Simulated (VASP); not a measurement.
Output of a VASP run:

File OSZICAR:
```
       N       E                     dE             d eps       ncg     rms          rms(c)
DAV:   1     0.783738181433E+02    0.78374E+02   -0.83348E+03  2288   0.134E+03
DAV:   2    -0.234224589230E+02   -0.10180E+03   -0.97807E+02  2585   0.321E+02
DAV:   3    -0.266924907270E+02   -0.32700E+01   -0.32031E+01  2967   0.512E+01
DAV:   4    -0.267400436766E+02   -0.47553E-01   -0.47250E-01  2619   0.555E+00
DAV:   5    -0.267407658697E+02   -0.72219E-03   -0.72202E-03  2946   0.551E-01    0.274E+01
DAV:   6    -0.235856387976E+02    0.31551E+01   -0.14084E+01  2482   0.308E+01    0.110E+01
DAV:   7    -0.235247702650E+02    0.60869E-01   -0.28140E-01  2489   0.494E+00    0.637E+00
DAV:   8    -0.234960198810E+02    0.28750E-01   -0.58636E-02  2459   0.221E+00    0.332E-01
DAV:   9    -0.234950509110E+02    0.96897E-03   -0.77503E-03  2596   0.582E-01    0.166E-01
DAV:  10    -0.234948554463E+02    0.19546E-03   -0.11746E-03  2546   0.342E-01    0.252E-02
DAV:  11    -0.234948467188E+02    0.87275E-05   -0.38681E-05  2654   0.713E-02    0.159E-02
DAV:  12    -0.234948456120E+02    0.11068E-05   -0.44128E-06  2697   0.224E-02    0.584E-03
DAV:  13    -0.234948455154E+02    0.96566E-07   -0.17093E-07  1919   0.529E-03
   1 F= -.23494846E+02 E0= -.23494791E+02  d E =-.164522E-03
```

OUTCAR:
```
------------------------ aborting loop because EDIFF is reached ----------------------------------------
  FORCE on cell =-STRESS in cart. coord.  units (eV):
  Direction    XX          YY          ZZ          XY          YZ          ZX
  --------------------------------------------------------------------------------------
  Total        1.4864859      1.4864859      1.4864859     -0.0000000      0.0000000     -0.0000000
  in kB      111.9454582    111.9454582    111.9454582     -0.0000000      0.0000000     -0.0000000
  external PRESSURE =     111.9454582 kB  Pullay stress =       0.0000000 kB
  volume of cell :       21.27
      direct lattice vectors                 reciprocal lattice vectors
     0.000000000  2.199268717  2.199268717    -0.227348298  0.227348298  0.227348298
     2.199268717  0.000000000  2.199268717     0.227348298 -0.227348298  0.227348298
     2.199268717  2.199268717  0.000000000     0.227348298  0.227348298 -0.227348298
  FREE ENERGIE OF THE ION-ELECTRON SYSTEM (eV)
  ---------------------------------------------------
  free  energy   TOTEN  =       -23.4948455154 eV

  energy  without entropy=      -23.4946809934  energy(sigma->0) =      -23.49479067
```
(Selected blocks of OUTCAR.)

**POSCAR**
```
TaC
1
    0.0000000000     2.1992687170     2.1992687170
    2.1992687170     0.0000000000     2.1992687170
    2.1992687170     2.1992687170     0.0000000000
Ta C
1 1
Direct
  0.0000000000   0.0000000000   0.0000000000
  0.5000000000   0.5000000000   0.5000000000
```

Question: Write an INCAR and KPOINTS that could have produced this output.

Answer: One answer among several that fit: the input of the run itself, PBEsol GGA, plane waves, VASP's PBE PAW potentials (set 64).

File KPOINTS:
```
Automatic mesh
0
Gamma
14 14 14
0 0 0
```

INCAR:
```
! general
SYSTEM  = TaC
PREC    = Accurate
ENCUT   = 520
LREAL   = .False.
LASPH   = .True.

! electronic loop
EDIFF   = 1E-7
NELM    = 100
ALGO    = Normal
LMAXMIX = 6

! smearing
ISMEAR  = 1
SIGMA   = 0.1

! functional
GGA     = PS

! ions
ISIF    = 2

! output
LWAVE   = .False.
LCHARG  = .False.
```

POTCAR, in this order: Ta_pv C (PBE.64 set). Program: vasp_std.

The compound is TaC in the rock salt structure. This cell is one point of a volume scan, at 0.97 of the reference volume. The electron count is odd and the run is not spin-polarised, which forces a metal.
